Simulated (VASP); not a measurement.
All values below come from Hartree-Fock, VASP's PBE PAW potentials (set 64) (plane waves; VASP).

Input for VASP

INCAR:
```
! general
SYSTEM   = SrO
PREC     = Accurate
ENCUT    = 520   ! plane-wave cut-off (eV)
LREAL    = F
LASPH    = T
ISYM     = 3

! electronic loop
EDIFF    = 1E-6   ! SCF stop (eV)
NELM     = 60
ALGO     = Normal   ! blocked Davidson
LMAXMIX  = 4   ! l cut-off of mixed one-centre charges

! smearing
ISMEAR   = 0   ! Gaussian
SIGMA    = 0.05   ! width (eV)

! functional
GGA      = PE   ! PBE
AGGAC    = 0.0
ALDAC    = 0.0
LHFCALC  = T
AEXX     = 1.0
HFRCUT   = -1
PRECFOCK = Fast

! ions
ISIF     = 2   ! forces and stress, cell fixed

! output
LWAVE    = F
LCHARG   = F
```

KPOINTS_OPT:
```
named points and PBE's band edges
8
Reciprocal
  0.000000   0.000000   0.000000 1 ! GAMMA
  0.500000   0.000000   0.500000 1 ! X
  0.500000   0.500000   0.500000 1 ! L
  0.500000   0.250000   0.750000 1 ! W
  0.375000   0.375000   0.750000 1 ! K
  0.625000   0.250000   0.625000 1 ! U
  0.026790   0.026790   0.053570 1 ! near an edge
  0.464290   0.000000   0.464290 1 ! near an edge
```

File POSCAR:
```
SrO
1
    0.0000000000     2.6023952996     2.6023952996
    2.6023952996     0.0000000000     2.6023952996
    2.6023952996     2.6023952996     0.0000000000
Sr O
1 1
Direct
  0.0000000000   0.0000000000   0.0000000000
  0.5000000000   0.5000000000   0.5000000000
```

### KPOINTS
```
kpoints
0
G
6 6 6
```

POTCAR, in this order: Sr_sv O (PBE.64 set). Program: vasp_std. Read from the step before: WAVECAR.

Output of the run:

OSZICAR:
```
       N       E                     dE             d eps       ncg     rms          rms(c)
DAV:   1    -0.211514574143E+02   -0.21151E+02   -0.34627E+00   384   0.280E+01    0.538E+00
DAV:   2    -0.213993880435E+02   -0.24793E+00   -0.52823E-01   448   0.687E+00    0.401E+00
DAV:   3    -0.213441566214E+02    0.55231E-01   -0.71893E-02   436   0.278E+00    0.268E+00
DAV:   4    -0.213174766138E+02    0.26680E-01   -0.52092E-02   404   0.233E+00    0.169E+00
DAV:   5    -0.213191643151E+02   -0.16877E-02   -0.31194E-02   436   0.160E+00    0.107E+00
DAV:   6    -0.213186966535E+02    0.46766E-03   -0.76485E-03   556   0.722E-01    0.625E-01
DAV:   7    -0.213166453144E+02    0.20513E-02   -0.36848E-03   516   0.602E-01    0.325E-01
DAV:   8    -0.213167011132E+02   -0.55799E-04   -0.34643E-03   400   0.540E-01    0.184E-01
DAV:   9    -0.213170517847E+02   -0.35067E-03   -0.10900E-03   392   0.285E-01    0.140E-01
DAV:  10    -0.213169368230E+02    0.11496E-03   -0.41609E-05   528   0.657E-02    0.863E-02
DAV:  11    -0.213168614197E+02    0.75403E-04   -0.15113E-04   400   0.122E-01    0.395E-02
DAV:  12    -0.213168978515E+02   -0.36432E-04   -0.14576E-04   392   0.103E-01    0.368E-02
DAV:  13    -0.213169092753E+02   -0.11424E-04   -0.24797E-05   392   0.391E-02    0.336E-02
DAV:  14    -0.213168990296E+02    0.10246E-04   -0.43553E-06   400   0.251E-02    0.175E-02
DAV:  15    -0.213168981240E+02    0.90561E-06   -0.14233E-05   396   0.335E-02    0.484E-03
DAV:  16    -0.213169005965E+02   -0.24726E-05   -0.66316E-06   376   0.202E-02    0.560E-03
DAV:  17    -0.213169003582E+02    0.23838E-06   -0.35613E-07   232   0.548E-03
   1 F= -.21316900E+02 E0= -.21316900E+02  d E =-.175068E-18
       N       E                     dE             ncg
```

File OUTCAR:
```
------------------------ aborting loop because EDIFF is reached ----------------------------------------
  FORCE on cell =-STRESS in cart. coord.  units (eV):
  Direction    XX          YY          ZZ          XY          YZ          ZX
  --------------------------------------------------------------------------------------
  Total        0.2633414      0.2633414      0.2633414     -0.0000000      0.0000000      0.0000000
  in kB       11.9696076     11.9696076     11.9696076     -0.0000000      0.0000000      0.0000000
  external PRESSURE =      11.9696076 kB  Pullay stress =       0.0000000 kB
  volume of cell :       35.25
      direct lattice vectors                 reciprocal lattice vectors
     0.000000000  2.602395300  2.602395300    -0.192130688  0.192130688  0.192130688
     2.602395300  0.000000000  2.602395300     0.192130688 -0.192130688  0.192130688
     2.602395300  2.602395300  0.000000000     0.192130688  0.192130688 -0.192130688
  FREE ENERGIE OF THE ION-ELECTRON SYSTEM (eV)
  ---------------------------------------------------
  free  energy   TOTEN  =       -21.3169003582 eV

  energy  without entropy=      -21.3169003582  energy(sigma->0) =      -21.31690036

  exchange ACFDT corr.  =         0.00000000  see jH, gK, PRB 81, 115126
```
(Selected blocks of OUTCAR.)

The compound is SrO in the rock salt structure. The cell was relaxed with PBE first and not with Hartree-Fock, so a pressure remains here.
